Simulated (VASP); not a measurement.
```
AuIn2
1.0
    0.00000     3.28799     3.28799
    3.28799     0.00000     3.28799
    3.28799     3.28799     0.00000
In Au
2 1
Cartesian
  4.93199   4.93199   4.93199
  1.64400   1.64400   1.64400
  0.00000   0.00000   0.00000
```

The base run (VASP): PBE GGA, plane waves, VASP's PBE PAW potentials (set 64). Run with 400 eV cut-off, 7×7×7 Γ-centred mesh, first-order Methfessel-Paxton smearing of 0.10 eV, potentials In_d Au.

One setting is varied; ΔE counts from the most expensive setting. The base run took about 20 core-seconds. Costs are core time on shared hosts, one run each; read them as rough ratios.

Pressures at a finite cut-off, here 400 eV, hold a Pulay part, which wasn't tested here.

| setting | cost over the base run | electronic steps | ΔE (meV/atom) | pressure (GPa) |
|---|---|---|---|---|
| KPOINTS 1×1×1 Γ-centred mesh | about 1/3 | 14 | 5851.1 | 50.15 |
| KPOINTS 2×2×2 Γ-centred mesh | about 1/3 | 14 | 455.4 | 7.21 |
| KPOINTS 6×6×6 Γ-centred mesh | within a factor of 2 | 14 | -6.5 | 3.65 |
| base run | reference | 14 | 0.6 | 3.71 |
| KPOINTS 8×8×8 Γ-centred mesh | within a factor of 2 | 14 | -5.0 | 2.95 |
| KPOINTS 10×10×10 Γ-centred mesh | about 2 times | 14 | -0.6 | 2.95 |
| KPOINTS 12×12×12 Γ-centred mesh | about 3 times | 14 | 0.7 | 3.15 |
| KPOINTS 13×13×13 Γ-centred mesh | about 4 times | 14 | 0.0 | 3.06 |

Left out are runs that failed, have no time on record or changed the cell.

The structure comes from a computed database's In2Au entry (Fm-3m); how it stands against other phases isn't given here. The cell was not relaxed at this level.
